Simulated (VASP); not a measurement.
# A VASP study of YNiI (PBEsol): structure first, properties next, part 4 of 5

What structure does YNiI take at this level, and what are its properties? The cell is invented: other elements were put on sites of a known structure type. It may not be a known or stable phase.

VASP 6.6.1; PBEsol, spin-polarised from a ferromagnetic start (one magnetic atom a cell); plane waves and PAW (Y_sv, Ni, I); invented cell.

Still holding for the runs below: The k-mesh is coarse for a metal.

So far. Step 6 (Density of states (PBEsol)): The finer mesh and the other smearing move the Fermi level by +0.03 eV from the 6×6×6 run, a small shift, which tests the Fermi level alone. Of the states within 0.3 eV of the Fermi level, the largest shares in the PAW spheres are Y d 28 % and Ni d 27 %. The rest lies in smaller channels or between the spheres. Step 7 (Volume scan with PBEsol, volume scale 0.94): The pressure here is 6.37 GPa.

**8. Volume scan with PBEsol, volume scale 0.96**

The input, INCAR:

```
SYSTEM = YNiI
PREC = Accurate
ENCUT = 400
EDIFF = 1E-06
NELM = 100
ISMEAR = 0
SIGMA = 0.05
LREAL = .FALSE.
ALGO = Normal
GGA = PS
ISPIN = 2
MAGMOM = 0 1 0
LMAXMIX = 4
LORBIT = 11
LWAVE = .FALSE.
LCHARG = .FALSE.
ISIF = 2
```

The input, POSCAR:

```
YNiI
1.0
    4.2149368456      0.0000000000      0.0000000000
   -2.1074684229      3.6502423856      0.0000000000
    0.0000000000      0.0000000000      3.7935360514
Y Ni I
1 1 1
Direct
    0.0000000000      0.0000000000      0.0000000000
    0.3333333300      0.6666666700      0.5000000000
    0.6666666700      0.3333333300      0.5000000000
```

The input, KPOINTS:

```
Automatic mesh
0
Gamma
6 6 6
0 0 0
```

PAW data sets: Y_sv, Ni and I (PBE family, release 64).

Started as:

```console
mpirun -np 1 vasp_std
```

The log of the run:

```text
[... set-up lines as in an earlier step ...]
 entering main loop
       N       E                     dE             d eps       ncg     rms          rms(c)
DAV:   1     0.148546365636E+03    0.14855E+03   -0.11365E+04  2128   0.125E+03
DAV:   2    -0.658383530504E+01   -0.15513E+03   -0.15063E+03  2176   0.299E+02
DAV:   3    -0.160962781893E+02   -0.95124E+01   -0.93041E+01  2773   0.735E+01
DAV:   4    -0.164910144046E+02   -0.39474E+00   -0.39274E+00  3148   0.129E+01
DAV:   5    -0.164987325614E+02   -0.77182E-02   -0.77113E-02  2755   0.177E+00    0.311E+01
DAV:   6    -0.172228910725E+02   -0.72416E+00   -0.19153E+01  2566   0.507E+01    0.178E+01
DAV:   7    -0.165766078220E+02    0.64628E+00   -0.21087E+01  2706   0.631E+01    0.176E+01
DAV:   8    -0.158315180725E+02    0.74509E+00   -0.98040E+00  2805   0.321E+01    0.388E+00
DAV:   9    -0.157851580721E+02    0.46360E-01   -0.36744E-01  3077   0.667E+00    0.177E+00
DAV:  10    -0.157813153622E+02    0.38427E-02   -0.36694E-02  3307   0.149E+00    0.125E+00
DAV:  11    -0.157805277899E+02    0.78757E-03   -0.55234E-03  2574   0.489E-01    0.202E-01
DAV:  12    -0.157804285157E+02    0.99274E-04   -0.98401E-04  2868   0.355E-01    0.102E-01
DAV:  13    -0.157803902851E+02    0.38231E-04   -0.15661E-04  2889   0.670E-02    0.505E-02
DAV:  14    -0.157803858669E+02    0.44183E-05   -0.26534E-05  3439   0.476E-02    0.166E-02
DAV:  15    -0.157803849901E+02    0.87677E-06   -0.28191E-06  1839   0.166E-02
   1 F= -.15780385E+02 E0= -.15780057E+02  d E =-.656571E-03  mag=     0.0000
```

Run time: 47 s. Hardware: 1 MPI rank of AMD EPYC 7R43, shared host; peak memory 0.17 GiB.

OUTCAR, selected parts (step 8):

```text
   ENCUT  =  400.0 eV  29.40 Ry    5.42 a.u.   6.87  6.87  6.19*2*pi/ulx,y,z

   NELECT =      28.0000    total number of electrons

 E-fermi :   9.1906

 spin component 1
 k-point     1 :       0.0000    0.0000    0.0000
  band No.  band energies     occupation
    ...
     10       6.7465      1.00000
     11       6.7465      1.00000
     12       7.2159      1.00000
     13       7.3996      1.00000
     14       7.3996      1.00000
     15       9.1955      0.44542
     16      11.1610      0.00000
     17      11.1610      0.00000
     18      11.1695      0.00000
     19      11.1695      0.00000

 k-point     2 :       0.1667   -0.0000    0.0000
  band No.  band energies     occupation
    ...
     10       6.6960      1.00000
     11       6.8426      1.00000
     12       6.8563      1.00000
     13       7.2309      1.00000
     14       7.9720      1.00000
     15       9.5758      0.00000
     16      10.4381      0.00000
     17      10.9450      0.00000
     18      11.1838      0.00000
     19      11.5627      0.00000

  Total        1.4974144      1.4974144      1.3597062     -0.0000000      0.0000000     -0.0000000
  in kB       41.1050898     41.1050898     37.3249012     -0.0000000      0.0000000     -0.0000000
  external PRESSURE =      39.8450270 kB  Pullay stress =       0.0000000 kB

 POSITION                                       TOTAL-FORCE (eV/Angst)
 -----------------------------------------------------------------------------------
      0.00000      0.00000      0.00000        -0.000000      0.000000      0.000000
     -0.00000      2.43349      1.89677        -0.000000      0.000000      0.000000
      2.10747      1.21675      1.89677         0.000000     -0.000000      0.000000
 -----------------------------------------------------------------------------------
    total drift:                               -0.000005      0.000003      0.000000

  FREE ENERGIE OF THE ION-ELECTRON SYSTEM (eV)
  ---------------------------------------------------
  free  energy   TOTEN  =       -15.7803849901 eV

  energy  without entropy=      -15.7797284191  energy(sigma->0) =      -15.78005670

[... 4 parts as in an earlier step ...]

[... 18 further parts left out ...]
```

Numbers from this step:

```yaml
free_energy_toten: -15.78 eV
energy_at_zero_smearing: -15.78 eV
fermi_energy: 9.191 eV
pressure: 3.985 GPa
```

The pressure falls from 6.37 to 3.98 GPa.

The run ends at a pressure of 3.98 GPa.

**9. Volume scan with PBEsol, volume scale 0.98**

INCAR is that of step 8.

The input, POSCAR:

```
YNiI
1.0
    4.2440062942      0.0000000000      0.0000000000
   -2.1220031472      3.6754172665      0.0000000000
    0.0000000000      0.0000000000      3.8196991957
Y Ni I
1 1 1
Direct
    0.0000000000      0.0000000000      0.0000000000
    0.3333333300      0.6666666700      0.5000000000
    0.6666666700      0.3333333300      0.5000000000
```

KPOINTS is that of step 8.

Started as:

```console
mpirun -np 1 vasp_std
```

The log of the run:

```text
[... set-up lines as in an earlier step ...]
 entering main loop
       N       E                     dE             d eps       ncg     rms          rms(c)
DAV:   1     0.147918767855E+03    0.14792E+03   -0.11286E+04  2128   0.124E+03
DAV:   2    -0.666184585893E+01   -0.15458E+03   -0.15045E+03  2170   0.298E+02
DAV:   3    -0.161296154906E+02   -0.94678E+01   -0.92871E+01  2840   0.731E+01
DAV:   4    -0.165085453362E+02   -0.37893E+00   -0.37717E+00  3126   0.126E+01
[...]
DAV:  13    -0.158035881584E+02    0.32848E-04   -0.13200E-04  2799   0.634E-02    0.489E-02
DAV:  14    -0.158035840156E+02    0.41428E-05   -0.19633E-05  3383   0.358E-02    0.173E-02
DAV:  15    -0.158035832330E+02    0.78260E-06   -0.25778E-06  1716   0.153E-02
   1 F= -.15803583E+02 E0= -.15803262E+02  d E =-.643450E-03  mag=     0.0000
```

Wall time 46 s (1 MPI rank); peak memory 0.17 GiB.

From OUTCAR (step 9):

```text
  Total        0.7172494      0.7172494      0.6626696     -0.0000000      0.0000000     -0.0000000
  in kB       19.2871901     19.2871901     17.8195129     -0.0000000      0.0000000     -0.0000000
  external PRESSURE =      18.7979644 kB  Pullay stress =       0.0000000 kB

 POSITION                                       TOTAL-FORCE (eV/Angst)
 -----------------------------------------------------------------------------------
      0.00000      0.00000      0.00000         0.000000     -0.000000      0.000000
     -0.00000      2.45028      1.90985        -0.000000     -0.000000      0.000000
      2.12200      1.22514      1.90985         0.000000      0.000000      0.000000
 -----------------------------------------------------------------------------------
    total drift:                               -0.000003      0.000002      0.000000

  FREE ENERGIE OF THE ION-ELECTRON SYSTEM (eV)
  ---------------------------------------------------
  free  energy   TOTEN  =       -15.8035832330 eV

  energy  without entropy=      -15.8029397827  energy(sigma->0) =      -15.80326151

[... 2 parts as in an earlier step ...]

[... 2 further parts left out ...]
[key lines of the parts left out:]
E-fermi :   8.9579
```

The pressure falls from 3.98 to 1.88 GPa.

The run ends at a pressure of 1.88 GPa.

**10. Volume scan with PBEsol, volume scale 1**

INCAR is that of step 9.

The input, POSCAR:

```
YNiI
1.0
    4.2726828823      0.0000000000      0.0000000000
   -2.1363414412      3.7002519203      0.0000000000
    0.0000000000      0.0000000000      3.8455087570
Y Ni I
1 1 1
Direct
    0.0000000000      0.0000000000      0.0000000000
    0.3333333300      0.6666666700      0.5000000000
    0.6666666700      0.3333333300      0.5000000000
```

KPOINTS is that of step 9.

Started as:

```console
mpirun -np 1 vasp_std
```

The log of the run:

```text
[... set-up lines as in an earlier step ...]
 entering main loop
       N       E                     dE             d eps       ncg     rms          rms(c)
[... 15 cycles as in an earlier step ...]
   1 F= -.15811829E+02 E0= -.15811502E+02  d E =-.655071E-03  mag=     0.0000
```

Wall time 45 s (1 MPI rank); peak memory 0.17 GiB.

From OUTCAR (step 10):

```text
[... 7 parts as in an earlier step ...]

[... 1 further part left out ...]
[key lines of the parts left out:]
E-fermi :   8.7364
```

The pressure falls from 1.88 to 0.02 GPa.

The run ends at a pressure of 0.02 GPa.

**11. Volume scan with PBEsol, volume scale 1.02**

INCAR is that of step 10.

The input, POSCAR:

```
YNiI
1.0
    4.3009796201      0.0000000000      0.0000000000
   -2.1504898101      3.7247576141      0.0000000000
    0.0000000000      0.0000000000      3.8709764446
Y Ni I
1 1 1
Direct
    0.0000000000      0.0000000000      0.0000000000
    0.3333333300      0.6666666700      0.5000000000
    0.6666666700      0.3333333300      0.5000000000
```

KPOINTS is that of step 10.

Started as:

```console
mpirun -np 1 vasp_std
```

The log of the run:

```text
[... set-up lines as in an earlier step ...]
 entering main loop
       N       E                     dE             d eps       ncg     rms          rms(c)
DAV:   1     0.147178759192E+03    0.14718E+03   -0.11179E+04  2128   0.124E+03
DAV:   2    -0.655145000750E+01   -0.15373E+03   -0.15000E+03  2182   0.299E+02
DAV:   3    -0.161046591339E+02   -0.95532E+01   -0.93758E+01  2842   0.728E+01
DAV:   4    -0.165062725423E+02   -0.40161E+00   -0.39950E+00  3198   0.126E+01
[...]
DAV:  13    -0.158066658409E+02    0.27539E-04   -0.11060E-04  2772   0.653E-02    0.447E-02
DAV:  14    -0.158066605519E+02    0.52890E-05   -0.16667E-05  3337   0.287E-02    0.161E-02
DAV:  15    -0.158066598842E+02    0.66767E-06   -0.19785E-06  1616   0.125E-02
   1 F= -.15806660E+02 E0= -.15806300E+02  d E =-.720242E-03  mag=     0.0000
```

Elapsed: 51 s, on 1 MPI rank; peak memory 0.17 GiB.

Parts of OUTCAR (step 11):

```text
  Total       -0.6445149     -0.6445149     -0.5991246      0.0000000      0.0000000      0.0000000
  in kB      -16.6516620    -16.6516620    -15.4789622      0.0000000      0.0000000      0.0000000
  external PRESSURE =     -16.2607621 kB  Pullay stress =       0.0000000 kB

 POSITION                                       TOTAL-FORCE (eV/Angst)
 -----------------------------------------------------------------------------------
      0.00000      0.00000      0.00000        -0.000000      0.000000      0.000000
     -0.00000      2.48317      1.93549        -0.000000      0.000000      0.000000
      2.15049      1.24159      1.93549         0.000000     -0.000000      0.000000
 -----------------------------------------------------------------------------------
    total drift:                                0.000002     -0.000001      0.000000

  FREE ENERGIE OF THE ION-ELECTRON SYSTEM (eV)
  ---------------------------------------------------
  free  energy   TOTEN  =       -15.8066598842 eV

  energy  without entropy=      -15.8059396418  energy(sigma->0) =      -15.80629976

[... 2 parts as in an earlier step ...]

[... 2 further parts left out ...]
[key lines of the parts left out:]
E-fermi :   8.5252
```

The pressure falls from 0.02 to -1.63 GPa.

The run ends at a pressure of -1.63 GPa.

**12. Volume scan with PBEsol, volume scale 1.04**

INCAR is that of step 11.

The input, POSCAR:

```
YNiI
1.0
    4.3289088417      0.0000000000      0.0000000000
   -2.1644544209      3.7489450296      0.0000000000
    0.0000000000      0.0000000000      3.8961133596
Y Ni I
1 1 1
Direct
    0.0000000000      0.0000000000      0.0000000000
    0.3333333300      0.6666666700      0.5000000000
    0.6666666700      0.3333333300      0.5000000000
```

KPOINTS is that of step 11.

Started as:

```console
mpirun -np 1 vasp_std
```

The log of the run:

```text
[... set-up lines as in an earlier step ...]
 entering main loop
       N       E                     dE             d eps       ncg     rms          rms(c)
DAV:   1     0.146411985336E+03    0.14641E+03   -0.11140E+04  2128   0.122E+03
DAV:   2    -0.644011351065E+01   -0.15285E+03   -0.14852E+03  2184   0.296E+02
DAV:   3    -0.160710393724E+02   -0.96309E+01   -0.94622E+01  2778   0.731E+01
DAV:   4    -0.164881784841E+02   -0.41714E+00   -0.41427E+00  3187   0.130E+01
[...]
DAV:  13    -0.157897314179E+02    0.23672E-04   -0.98336E-05  2823   0.613E-02    0.417E-02
DAV:  14    -0.157897266948E+02    0.47231E-05   -0.15521E-05  3320   0.272E-02    0.148E-02
DAV:  15    -0.157897261956E+02    0.49913E-06   -0.19751E-06  1571   0.124E-02
   1 F= -.15789726E+02 E0= -.15789316E+02  d E =-.819965E-03  mag=     0.0000
```

The job ended after 48 s (1 MPI rank; peak memory 0.17 GiB).

Parts of OUTCAR (step 12):

```text
  Total       -1.2417278     -1.2417278     -1.1700470      0.0000000      0.0000000      0.0000000
  in kB      -31.4642865    -31.4642865    -29.6479587      0.0000000      0.0000000      0.0000000
  external PRESSURE =     -30.8588439 kB  Pullay stress =       0.0000000 kB

 POSITION                                       TOTAL-FORCE (eV/Angst)
 -----------------------------------------------------------------------------------
      0.00000      0.00000      0.00000        -0.000000      0.000000      0.000000
     -0.00000      2.49930      1.94806         0.000000      0.000000      0.000000
      2.16445      1.24965      1.94806        -0.000000      0.000000      0.000000
 -----------------------------------------------------------------------------------
    total drift:                                0.000002     -0.000001      0.000000

  FREE ENERGIE OF THE ION-ELECTRON SYSTEM (eV)
  ---------------------------------------------------
  free  energy   TOTEN  =       -15.7897261956 eV

  energy  without entropy=      -15.7889062310  energy(sigma->0) =      -15.78931621

[... 2 parts as in an earlier step ...]

[... 2 further parts left out ...]
[key lines of the parts left out:]
E-fermi :   8.3219
```

The pressure falls from -1.63 to -3.09 GPa.

The run ends at a pressure of -3.09 GPa.

**13. Volume scan with PBEsol, volume scale 1.06**

A prediction first. A parabola through the 6 pressures of evenly scaled cells so far, P = 0.01 -88.0 t +235 t² GPa with t = ln(V/V₁) and V₁ the volume at scale 1, gives -4.32 GPa at t = +0.0583.

INCAR is that of step 12.

The input, POSCAR:

```
YNiI
1.0
    4.3564822529      0.0000000000      0.0000000000
   -2.1782411265      3.7728243041      0.0000000000
    0.0000000000      0.0000000000      3.9209300374
Y Ni I
1 1 1
Direct
    0.0000000000      0.0000000000      0.0000000000
    0.3333333300      0.6666666700      0.5000000000
    0.6666666700      0.3333333300      0.5000000000
```

KPOINTS is that of step 12.

Started as:

```console
mpirun -np 1 vasp_std
```

The log of the run:

```text
[... set-up lines as in an earlier step ...]
 entering main loop
       N       E                     dE             d eps       ncg     rms          rms(c)
DAV:   1     0.143816160604E+03    0.14382E+03   -0.11030E+04  2128   0.121E+03
DAV:   2    -0.685757058077E+01   -0.15067E+03   -0.14671E+03  2173   0.294E+02
DAV:   3    -0.160490077408E+02   -0.91914E+01   -0.90038E+01  2781   0.708E+01
DAV:   4    -0.164615375674E+02   -0.41253E+00   -0.41062E+00  3269   0.127E+01
[...]
DAV:  13    -0.157624038981E+02    0.24940E-04   -0.87228E-05  3021   0.533E-02    0.391E-02
DAV:  14    -0.157623976844E+02    0.62137E-05   -0.16886E-05  3296   0.317E-02    0.141E-02
DAV:  15    -0.157623972543E+02    0.43017E-06   -0.26995E-06  1764   0.149E-02
   1 F= -.15762397E+02 E0= -.15761902E+02  d E =-.991330E-03  mag=    -0.0000
```

Elapsed: 47 s, on 1 MPI rank; peak memory 0.17 GiB.

OUTCAR, selected parts (step 13):

```text
  Total       -1.7920490     -1.7920490     -1.7049201      0.0000000     -0.0000000      0.0000000
  in kB      -44.5521683    -44.5521684    -42.3860542      0.0000000     -0.0000000      0.0000000
  external PRESSURE =     -43.8301303 kB  Pullay stress =       0.0000000 kB

 POSITION                                       TOTAL-FORCE (eV/Angst)
 -----------------------------------------------------------------------------------
      0.00000      0.00000      0.00000         0.000000     -0.000000      0.000000
     -0.00000      2.51522      1.96047        -0.000000      0.000000      0.000000
      2.17824      1.25761      1.96047        -0.000000     -0.000000      0.000000
 -----------------------------------------------------------------------------------
    total drift:                                0.000001     -0.000001      0.000000

  FREE ENERGIE OF THE ION-ELECTRON SYSTEM (eV)
  ---------------------------------------------------
  free  energy   TOTEN  =       -15.7623972543 eV

  energy  without entropy=      -15.7614059239  energy(sigma->0) =      -15.76190159

[... 2 parts as in an earlier step ...]

[... 2 further parts left out ...]
[key lines of the parts left out:]
E-fermi :   8.1232
```

The pressure falls from -3.09 to -4.38 GPa. The parabola predicted -4.32 GPa, +0.07 GPa off.

**14. The series together**

Times are for 1 MPI rank of AMD EPYC 7R43, shared host. The series side by side:

```
no.  volume scale  energy above the lowest point (meV/atom)  pressure (GPa)  time  memory (GiB)
  1          0.94                                     23.93           6.367  49 s          0.17
  2          0.96                                     10.48           3.985  47 s          0.17
  3          0.98                                      2.75           1.880  46 s          0.17
  4             1                                         0         0.02187  45 s          0.17
  5          1.02                                      1.73          -1.626  51 s          0.17
  6          1.04                                       7.4          -3.086  48 s          0.17
  7          1.06                                     16.53          -4.383  47 s          0.17
```

**15. Fit for PBEsol**

This step: Birch-Murnaghan fit, PBEsol; plane waves and PAW; invented cell (VASP 6.6.1).

Derived from the runs above.

Numbers from this step:

```
pressure derivative of the bulk modulus : 5.139
r.m.s. error of the fit                 : 6.53e-6 eV/atom
minimum inside the sampled range        : yes
bulk modulus                            : 87.00 GPa
equilibrium volume of the fit           : 20.30 Å³/atom
```

Table of energy above the fitted minimum by volume:

| volume (Å³/atom) | energy above the fitted minimum (eV/atom) |
| --- | --- |
| 19.050 | 0.0239 |
| 19.455 | 0.0105 |
| 19.860 | 0.00276 |
| 20.266 | 1.0e-5 |
| 20.671 | 0.00174 |
| 21.076 | 0.00741 |
| 21.482 | 0.0165 |

The fitted volume lies +0.19 % from the relaxed one. At a finite cutoff and mesh the minimum of the energy and the zero of the stress don't quite coincide, and the relaxation stops at a threshold.

[end of part 4 of 5]

[Lines on the potential files, build, host, timing and source positions are cut from VASP's logs without a mark.]

[Logs are printed without paths, hosts, clocks, repeated set-up lines and the standing remarks that a program may print on its own settings, such as how far it seeks lower states.]

[Hosts, paths, dates, database ids (printed as entryN), source tags and the programs' standing remarks are cut or masked in the printed files.]

[A measured line is paired with the nearest computed mode of its activity, which favours agreement.]

[In band tables of VASP the shares of atoms and orbitals are scaled to a sum of 1 inside the atoms' spheres.]
